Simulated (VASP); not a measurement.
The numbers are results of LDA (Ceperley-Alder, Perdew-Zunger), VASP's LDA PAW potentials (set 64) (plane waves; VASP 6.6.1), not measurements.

VASP ran on this input.

**KPOINTS**
```
Automatic mesh
0
Gamma
7 7 10
0 0 0
```

**POSCAR**
```
IrO2
1
    4.2438806695     0.0000000000     0.0000000000
    0.0000000000     4.2438806695     0.0000000000
    0.0000000000     0.0000000000     3.0950706398
Ir O
2 4
Direct
  0.0000000000   0.0000000000   0.0000000000
  0.5000000000   0.5000000000   0.5000000000
  0.3112158770   0.3112158770   0.0000000000
  0.8112158770   0.1887841230   0.5000000000
  0.1887841230   0.8112158770   0.5000000000
  0.6887841230   0.6887841230   0.0000000000
```

INCAR:
```
IBRION  =  2   # conjugate gradients
PSTRESS  =  450
LMAXMIX  =  6   # l cut-off of mixed one-centre charges
ISMEAR  =  1   # Methfessel-Paxton
ENCUT  =  620   # plane-wave cut-off (eV)
NELM  =  100
LCHARG  =  .FALSE.
EDIFF  =  1E-6   # SCF stop (eV)
LREAL  =  .FALSE.
SYSTEM  =  IrO2
ALGO  =  Normal   # blocked Davidson
LASPH  =  .TRUE.
PREC  =  Accurate
LWAVE  =  .FALSE.
EDIFFG  =  -0.02   # ionic stop
ISIF  =  3
SIGMA  =  0.1   # width (eV)
NSW  =  40
```

POTCAR, in this order: Ir O (LDA.64 set). Program: vasp_std.

The resulting files:

File OSZICAR:
```
       N       E                     dE             d eps       ncg     rms          rms(c)
DAV:   1     0.564726011669E+03    0.56473E+03   -0.24277E+04  3000   0.197E+03
DAV:   2     0.147587234197E+02   -0.54997E+03   -0.53931E+03  3026   0.533E+02
DAV:   3    -0.528583330157E+02   -0.67617E+02   -0.66095E+02  4376   0.187E+02
DAV:   4    -0.555535729055E+02   -0.26952E+01   -0.26690E+01  3741   0.362E+01
DAV:   5    -0.556195120113E+02   -0.65939E-01   -0.65883E-01  3856   0.591E+00    0.706E+01
DAV:   6    -0.485184745190E+02    0.71010E+01   -0.41776E+01  4521   0.618E+01    0.292E+01
DAV:   7    -0.481214577319E+02    0.39702E+00   -0.39234E+00  4581   0.246E+01    0.190E+01
DAV:   8    -0.479664415056E+02    0.15502E+00   -0.28264E-01  4858   0.670E+00    0.883E-01
DAV:   9    -0.479652143769E+02    0.12271E-02   -0.28914E-02  3688   0.127E+00    0.193E-01
DAV:  10    -0.479651627433E+02    0.51634E-04   -0.14138E-03  4167   0.488E-01    0.130E-01
DAV:  11    -0.479651391666E+02    0.23577E-04   -0.21711E-04  4698   0.177E-01    0.502E-02
DAV:  12    -0.479651355124E+02    0.36541E-05   -0.13565E-05  3796   0.310E-02    0.129E-02
DAV:  13    -0.479651352355E+02    0.27695E-06   -0.44351E-06  3123   0.154E-02
   1 F= -.32308486E+02 E0= -.32308369E+02  d E =-.323085E+02
```

### OUTCAR
```
------------------------ aborting loop because EDIFF is reached ----------------------------------------
  FORCE on cell =-STRESS in cart. coord.  units (eV):
  Direction    XX          YY          ZZ          XY          YZ          ZX
  --------------------------------------------------------------------------------------
  Total       15.6504214     15.6504214     15.6921329     -0.0000000      0.0000000      0.0000000
  in kB      449.8209992    449.8209992    451.0198608     -0.0000000      0.0000000      0.0000000
  external PRESSURE =       0.2206197 kB  Pullay stress =     450.0000000 kB
  volume of cell :       55.74
      direct lattice vectors                 reciprocal lattice vectors
     4.243880670  0.000000000  0.000000000     0.235633393  0.000000000  0.000000000
     0.000000000  4.243880670  0.000000000     0.000000000  0.235633393  0.000000000
     0.000000000  0.000000000  3.095070640     0.000000000  0.000000000  0.323094403
  FREE ENERGIE OF THE ION-ELECTRON SYSTEM (eV)
  ---------------------------------------------------
  free  energy   TOTEN  =       -47.9651352355 eV

  energy  without entropy=      -47.9647854421  energy(sigma->0) =      -47.96501864
  enthalpy is  TOTEN    =       -32.3084859082 eV   P V=       15.6566493273

 reached required accuracy - stopping structural energy minimisation
```
(Selected blocks of OUTCAR.)

### OUTCAR
```
 val. band max:        8.1666143966   @ k =   0.1429   0.1429   0.5000

 cond. band min:       8.2054209593   @ k =   0.4286   0.0000   0.0000


 Fermi energy:         8.1769907803

 k-point     1 :       0.0000    0.0000    0.0000
  band No.  band energies     occupation
      1     -14.3995      2.00000
      2     -12.9426      2.00000
      3     -11.1688      2.00000
      4     -11.1688      2.00000
      5      -3.2744      2.00000
      6      -3.1794      2.00000
      7      -1.3903      2.00000
      8      -1.3570      2.00000
      9      -1.3570      2.00000
     10       1.9072      2.00000
     11       2.5107      2.00000
     12       2.5107      2.00000
     13       3.8439      2.00000
     14       4.7046      2.00000
     15       4.7046      2.00000
     16       5.1050      2.00000
     17       5.1410      2.00000
     18       5.2113      2.00000
     19       5.2113      2.00000
     20       5.6198      2.00000
     21       5.7953      2.00000
     22       9.6956     -0.00000
     23       9.7843     -0.00000
     24      13.1830      0.00000
     25      13.3228      0.00000

 k-point     2 :       0.1429    0.0000    0.0000
  band No.  band energies     occupation
      1     -14.2934      2.00000
      2     -12.9157      2.00000
      3     -11.3455      2.00000
      4     -11.2633      2.00000
      5      -3.0025      2.00000
      6      -2.9616      2.00000
      7      -1.3360      2.00000
      8      -1.3225      2.00000
      9      -1.2130      2.00000
     10       1.8035      2.00000
     11       2.0928      2.00000
     12       2.2754      2.00000
     13       3.3611      2.00000
     14       4.0249      2.00000
     15       4.3477      2.00000
     16       5.1578      2.00000
     17       5.4556      2.00000
     18       5.4711      2.00000
     19       5.6856      2.00000
     20       5.8862      2.00000
     21       6.0880      2.00000
     22       9.5505     -0.00000
     23      10.0980     -0.00000
...
```

Unless said otherwise, spin-orbit coupling is left out, though it shifts the bands of the heavy elements here.

The compound is IrO2 in the rutile structure. It was relaxed first under an external pressure of 45 GPa.
